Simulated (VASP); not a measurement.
**CeOF (space group P4/nmm): computed properties**

Level of theory: PBEsol GGA, VASP's PBE PAW potentials (set 64) (plane waves; VASP).

For CeOF, the space group is P4/nmm (129). The cell is a = 3.861 Å, b = 3.861 Å, c = 5.882 Å, α = 90.00°, β = 90.00°, γ = 90.00° and the volume per atom comes out as 14.62 Å³/atom. The band gap (over mesh and band path) comes out as none (metal, semimetal or under 0.01 eV). The cell moment is 2.00 μB in size (its sign is arbitrary without an applied field). The band gap with spin-orbit coupling is none (metallic) and the density comes out as 6.63 g/cm³.

```cif
data_Ce2F2O2
_chemical_formula_sum 'Ce2 O2 F2'
_space_group_name_H-M_alt 'P4/nmm :1'
_space_group_IT_number 129
_space_group_name_Hall 'P 4ab 2ab -1ab'
_cell_length_a 3.86149
_cell_length_b 3.86149
_cell_length_c 5.88231
_cell_angle_alpha 90.000
_cell_angle_beta 90.000
_cell_angle_gamma 90.000
loop_
_space_group_symop_operation_xyz
  'x, y, z'
  '-y+1/2, x+1/2, z'
  '-x, -y, z'
  'y+1/2, -x+1/2, z'
  'x+1/2, -y+1/2, -z'
  '-y, -x, -z'
  '-x+1/2, y+1/2, -z'
  'y, x, -z'
  '-x+1/2, -y+1/2, -z'
  'y, -x, -z'
  'x+1/2, y+1/2, -z'
  '-y, x, -z'
  '-x, y, z'
  'y+1/2, x+1/2, z'
  'x, -y, z'
  '-y+1/2, -x+1/2, z'
loop_
_atom_site_label
_atom_site_type_symbol
_atom_site_symmetry_multiplicity
_atom_site_Wyckoff_symbol
_atom_site_fract_x
_atom_site_fract_y
_atom_site_fract_z
_atom_site_occupancy
Ce1 Ce 2 c 0.50000 0.00000 0.21149 1
O1 O 2 a 0.00000 0.00000 0.00000 1
F1 F 2 c 0.00000 0.50000 0.38448 1
```

The run is ferromagnetic, with the moments of both Ce atoms parallel; other magnetic orders aren't compared here. No Hubbard U was used on the Ce 4f shell. Semilocal functionals tend to delocalise such electrons, so the missing gap may be a failure of this level and not a property of the material.

The structure comes from a computed database's CeOF entry (P4/nmm); how it stands against other phases isn't given here. It was relaxed first, which changed the volume by -6 %. Symmetry was kept, so distortions that lower it aren't found.
